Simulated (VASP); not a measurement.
Calculation: vdW-DF2, VASP's PBE PAW potentials (set 64) (plane waves; VASP).

VASP ran on this input.

### POSCAR
```
TaC
1
    0.0000000000     2.2788562520     2.2788562520
    2.2788562520     0.0000000000     2.2788562520
    2.2788562520     2.2788562520     0.0000000000
Ta C
1 1
Direct
  0.0000000000   0.0000000000   0.0000000000
  0.5000000000   0.5000000000   0.5000000000
```

### INCAR
```
! general
SYSTEM   = TaC
PREC     = Accurate
ENCUT    = 520
LREAL    = F
LASPH    = T   ! aspherical one-centre terms

! electronic loop
EDIFF    = 1E-6
NELM     = 100   ! most electronic steps
ALGO     = Normal   ! blocked Davidson
LMAXMIX  = 6   ! l cut-off of mixed one-centre charges

! smearing
ISMEAR   = 1   ! Methfessel-Paxton
SIGMA    = 0.1   ! width (eV)

! functional
GGA      = ML
LUSE_VDW = T
AGGAC    = 0.0
ZAB_VDW  = -1.8867

! ions
IBRION   = 2   ! conjugate gradients
NSW      = 60
ISIF     = 3   ! ions, shape and volume
EDIFFG   = -0.01

! output
LWAVE    = F
LCHARG   = F
```

KPOINTS:
```
kpoints
0
G
  12 12 12
0 0 0
```

POTCAR, in this order: Ta_pv C (PBE.64 set). Program: vasp_std.

Output of the run:

**OSZICAR**
```
       N       E                     dE             d eps       ncg     rms          rms(c)
DAV:   1     0.862473891843E+02    0.86247E+02   -0.83761E+03  1584   0.133E+03
DAV:   2    -0.172393508089E+02   -0.10349E+03   -0.99349E+02  1825   0.319E+02
DAV:   3    -0.210138392843E+02   -0.37745E+01   -0.36998E+01  2048   0.545E+01
DAV:   4    -0.210737187751E+02   -0.59879E-01   -0.59627E-01  1900   0.627E+00
DAV:   5    -0.210747951081E+02   -0.10763E-02   -0.10761E-02  2098   0.677E-01    0.221E+01
DAV:   6    -0.165481360714E+02    0.45267E+01   -0.26577E+01  1742   0.373E+01    0.745E+00
DAV:   7    -0.164568317861E+02    0.91304E-01   -0.67114E-01  1764   0.701E+00    0.518E+00
DAV:   8    -0.164510601084E+02    0.57717E-02   -0.98317E-02  1731   0.331E+00    0.748E-01
DAV:   9    -0.164482901921E+02    0.27699E-02   -0.20553E-02  1813   0.947E-01    0.291E-01
DAV:  10    -0.164483599436E+02   -0.69752E-04   -0.33483E-03  1892   0.494E-01    0.450E-02
DAV:  11    -0.164483372401E+02    0.22703E-04   -0.13990E-04  1880   0.118E-01    0.206E-02
DAV:  12    -0.164483400204E+02   -0.27802E-05   -0.55880E-05  1866   0.695E-02    0.910E-03
DAV:  13    -0.164483394170E+02    0.60337E-06   -0.17635E-06  1382   0.159E-02
   1 F= -.16448339E+02 E0= -.16447958E+02  d E =-.164483E+02
```

File OUTCAR:
```
------------------------ aborting loop because EDIFF is reached ----------------------------------------
  FORCE on cell =-STRESS in cart. coord.  units (eV):
  Direction    XX          YY          ZZ          XY          YZ          ZX
  --------------------------------------------------------------------------------------
  Total        0.0053672      0.0053672      0.0053672      0.0000000      0.0000000      0.0000000
  in kB        0.3633099      0.3633099      0.3633099      0.0000000      0.0000000      0.0000000
  external PRESSURE =       0.3633099 kB  Pullay stress =       0.0000000 kB
  volume of cell :       23.67
      direct lattice vectors                 reciprocal lattice vectors
     0.000000000  2.278856252  2.278856252    -0.219408310  0.219408310  0.219408310
     2.278856252  0.000000000  2.278856252     0.219408310 -0.219408310  0.219408310
     2.278856252  2.278856252  0.000000000     0.219408310  0.219408310 -0.219408310
  FREE ENERGIE OF THE ION-ELECTRON SYSTEM (eV)
  ---------------------------------------------------
  free  energy   TOTEN  =       -16.4483394170 eV

  energy  without entropy=      -16.4471944310  energy(sigma->0) =      -16.44795776

 reached required accuracy - stopping structural energy minimisation
```
(Selected blocks of OUTCAR.)

OUTCAR:
```
 val. band max:        7.8853678104   @ k =   0.5000   0.2500   0.0833

 cond. band min:       7.8952717428   @ k =  -0.1667   0.2500   0.0833


 Fermi energy:         7.8916557439

 k-point     1 :       0.0000    0.0000    0.0000
  band No.  band energies     occupation
      1     -27.4208      2.00000
      2     -27.4208      2.00000
      3     -27.4208      2.00000
      4      -6.2903      2.00000
      5       6.7275      2.00000
      6       6.7275      2.00000
      7       6.7275      2.00000
      8       7.4057      2.00000
      9       7.4057      2.00000
     10       7.4057      2.00000
     11       8.5228     -0.00000

 k-point     2 :       0.0833    0.0000    0.0000
  band No.  band energies     occupation
      1     -27.4586      2.00000
      2     -27.4248      2.00000
      3     -27.4248      2.00000
      4      -6.1162      2.00000
      5       5.8307      2.00000
      6       6.1891      2.00000
      7       6.1891      2.00000
      8       7.1538      2.00000
      9       7.1538      2.00000
     10       7.9133      0.64305
     11       9.6608     -0.00000

 k-point     3 :       0.1667    0.0000    0.0000
  band No.  band energies     occupation
      1     -27.5606      2.00000
      2     -27.4357      2.00000
      3     -27.4357      2.00000
      4      -5.6158      2.00000
      5       4.4453      2.00000
      6       5.0613      2.00000
      7       5.0613      2.00000
      8       7.5770      2.00008
      9       7.5770      2.00008
     10       8.3894     -0.00000
     11      11.3734      0.00000

 k-point     4 :       0.2500    0.0000    0.0000
  band No.  band energies     occupation
      1     -27.6968      2.00000
      2     -27.4505      2.00000
      3     -27.4505      2.00000
      4      -4.8500      2.00000
      5       2.9986      2.00000
      6       4.1024      2.00000
      7       4.1024      2.00000
      8       8.2974     -0.00000
      9       8.2974     -0.00000
...
```

Unless said otherwise, spin-orbit coupling is left out, though it shifts the bands of the heavy elements here.

The compound is TaC in the rock salt structure. It was relaxed first, which changed the volume by +7 %. The start is the result of an earlier pass. The electron count is odd and the run is not spin-polarised, which forces a metal.
